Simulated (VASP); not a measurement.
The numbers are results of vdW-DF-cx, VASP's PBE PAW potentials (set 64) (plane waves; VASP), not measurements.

The input files of a VASP run:

INCAR:
```
NELM  =  100   # most electronic steps
LCHARG  =  F
ENCUT  =  520
LWAVE  =  F
EDIFF  =  1E-6   # SCF stop (eV)
ISIF  =  3   # ions, shape and volume
IBRION  =  2
SYSTEM  =  Ag
NSW  =  60
LMAXMIX  =  4   # l cut-off of mixed one-centre charges
LREAL  =  F
PREC  =  Accurate
EDIFFG  =  -0.01
SIGMA  =  0.1   # width (eV)
ALGO  =  Normal
AGGAC  =  0.0
LUSE_VDW  =  T
GGA  =  CX
LASPH  =  T
ISMEAR  =  1
```

KPOINTS:
```
K-points
0
G
 14 14 14
0 0 0
```

**POSCAR**
```
Ag
1
    0.0000000000     2.0450000000     2.0450000000
    2.0450000000     0.0000000000     2.0450000000
    2.0450000000     2.0450000000     0.0000000000
Ag
1
Direct
  0.0000000000   0.0000000000   0.0000000000
```

POTCAR, in this order: Ag (PBE.64 set). Program: vasp_std.

What VASP printed:

File OSZICAR:
```
       N       E                     dE             d eps       ncg     rms          rms(c)
DAV:   1     0.469521816693E+02    0.46952E+02   -0.57139E+03  1928   0.110E+03
DAV:   2     0.207433378062E+00   -0.46745E+02   -0.44663E+02  1899   0.207E+02
DAV:   3    -0.175129601770E+00   -0.38256E+00   -0.38246E+00  2202   0.231E+01
DAV:   4    -0.175873370982E+00   -0.74377E-03   -0.74376E-03  2126   0.974E-01
DAV:   5    -0.175878193118E+00   -0.48221E-05   -0.48229E-05  2088   0.726E-02    0.535E+00
DAV:   6     0.121871824202E+00    0.29775E+00   -0.14318E+00  1901   0.129E+01    0.325E+00
DAV:   7     0.131235666929E+00    0.93638E-02   -0.12681E-02  2029   0.124E+00    0.184E+00
DAV:   8     0.134752823982E+00    0.35172E-02   -0.72978E-04  1943   0.280E-01    0.843E-02
DAV:   9     0.134744367778E+00   -0.84562E-05   -0.72146E-06  2159   0.247E-02    0.125E-02
DAV:  10     0.134738199733E+00   -0.61680E-05   -0.38682E-06  2030   0.241E-02    0.638E-03
DAV:  11     0.134738410182E+00    0.21045E-06   -0.61263E-08   987   0.264E-03
   1 F= 0.13473841E+00 E0= 0.13484233E+00  d E =0.134738E+00
       N       E                     dE             d eps       ncg     rms          rms(c)
DAV:   1    -0.964455875496E-01   -0.23118E+00   -0.42429E+00  1899   0.252E+01    0.304E+00
DAV:   2     0.127453809535E+00    0.22390E+00   -0.10639E+00  1890   0.112E+01    0.796E-01
DAV:   3     0.131898948972E+00    0.44451E-02   -0.94458E-03  1939   0.977E-01    0.516E-01
DAV:   4     0.133107023147E+00    0.12081E-02   -0.20770E-03  1969   0.394E-01    0.514E-02
DAV:   5     0.133115129956E+00    0.81068E-05   -0.11125E-05  1973   0.369E-02    0.249E-02
DAV:   6     0.133111638985E+00   -0.34910E-05   -0.16013E-06  2020   0.113E-02    0.309E-03
DAV:   7     0.133111573580E+00   -0.65405E-07   -0.40626E-08  1018   0.211E-03
   2 F= 0.13311157E+00 E0= 0.13304032E+00  d E =-.162684E-02
       N       E                     dE             d eps       ncg     rms          rms(c)
DAV:   1     0.953478561403E-01   -0.37764E-01   -0.68343E-01  1897   0.103E+01    0.123E+00
DAV:   2     0.130537458041E+00    0.35190E-01   -0.15290E-01  1891   0.430E+00    0.406E-01
DAV:   3     0.131398607526E+00    0.86115E-03   -0.20433E-03  1939   0.457E-01    0.268E-01
DAV:   4     0.131630126365E+00    0.23152E-03   -0.30339E-04  1984   0.164E-01    0.935E-03
DAV:   5     0.131628985596E+00   -0.11408E-05   -0.66473E-06  1995   0.254E-02    0.468E-03
DAV:   6     0.131628539953E+00   -0.44564E-06   -0.51519E-07  1512   0.813E-03
   3 F= 0.13162854E+00 E0= 0.13160650E+00  d E =-.310987E-02
```

File OUTCAR:
```
------------------------ aborting loop because EDIFF is reached ----------------------------------------
  FORCE on cell =-STRESS in cart. coord.  units (eV):
  Direction    XX          YY          ZZ          XY          YZ          ZX
  --------------------------------------------------------------------------------------
  Total       -0.0003648     -0.0003648     -0.0003648     -0.0000000     -0.0000000     -0.0000000
  in kB       -0.0349724     -0.0349724     -0.0349724     -0.0000000     -0.0000000     -0.0000000
  external PRESSURE =      -0.0349724 kB  Pullay stress =       0.0000000 kB
  volume of cell :       16.71
      direct lattice vectors                 reciprocal lattice vectors
    -0.000000000  2.029336658  2.029336658    -0.246385930  0.246385930  0.246385930
     2.029336658 -0.000000000  2.029336658     0.246385930 -0.246385930  0.246385930
     2.029336658  2.029336658  0.000000000     0.246385930  0.246385930 -0.246385930
 POSITION                                       TOTAL-FORCE (eV/Angst)
 -----------------------------------------------------------------------------------
      0.00000      0.00000      0.00000         0.000000      0.000000      0.000000
 -----------------------------------------------------------------------------------
    total drift:                               -0.000000      0.000000     -0.000000
  FREE ENERGIE OF THE ION-ELECTRON SYSTEM (eV)
  ---------------------------------------------------
  free  energy   TOTEN  =         0.1316285400 eV

  energy  without entropy=        0.1315624332  energy(sigma->0) =        0.13160650

 reached required accuracy - stopping structural energy minimisation
```
(Selected blocks of OUTCAR.)

CONTCAR:
```
Ag
   1.00000000000000
    -0.0000000000000000    2.0293366582518106    2.0293366582518106
     2.0293366582518106   -0.0000000000000000    2.0293366582518106
     2.0293366582518106    2.0293366582518106    0.0000000000000000
  Ag
     1
Direct
     0.0000000000000000    0.0000000000000000    0.0000000000000000
```

OUTCAR:
```
 val. band max:        8.3980585706   @ k =   0.5000   0.0714   0.0000

 cond. band min:       8.5306770182   @ k =   0.5000   0.2143   0.0714


 Fermi energy:         8.4759175290

 k-point     1 :       0.0000    0.0000    0.0000
  band No.  band energies     occupation
      1       0.5935      2.00000
      2       3.6758      2.00000
      3       3.6758      2.00000
      4       3.6758      2.00000
      5       4.7525      2.00000
      6       4.7525      2.00000
      7      24.6623      0.00000
      8      28.2744      0.00000
      9      28.2744      0.00000

 k-point     2 :       0.0714    0.0000    0.0000
  band No.  band energies     occupation
      1       0.7552      2.00000
      2       3.6380      2.00000
      3       3.7210      2.00000
      4       3.7210      2.00000
      5       4.7352      2.00000
      6       4.7352      2.00000
      7      24.6915      0.00000
      8      27.0199      0.00000
      9      28.3502      0.00000

 k-point     3 :       0.1429    0.0000    0.0000
  band No.  band energies     occupation
      1       1.2079      2.00000
      2       3.5700      2.00000
      3       3.8253      2.00000
      4       3.8253      2.00000
      5       4.7153      2.00000
      6       4.7153      2.00000
      7      23.7747      0.00000
      8      25.6572      0.00000
      9      28.5103      0.00000

 k-point     4 :       0.2143    0.0000    0.0000
  band No.  band energies     occupation
      1       1.7904      2.00000
      2       3.6619      2.00000
      3       3.8917      2.00000
      4       3.8917      2.00000
      5       4.7869      2.00000
      6       4.7869      2.00000
      7      21.2095      0.00000
      8      25.4601      0.00000
      9      28.5363      0.00000

 k-point     5 :       0.2857    0.0000    0.0000
  band No.  band energies     occupation
      1       2.1160      2.00000
      2       3.8513      2.00000
      3       3.8513      2.00000
...
```

Energy and stress use the plane-wave basis of the starting cell.

The compound is Ag in the fcc structure. This run relaxes it. Silver is a metal: the space between the printed "val. band max" and "cond. band min" comes from the finite k-mesh and isn't a band gap. Symmetry was kept, so distortions that lower it aren't found.
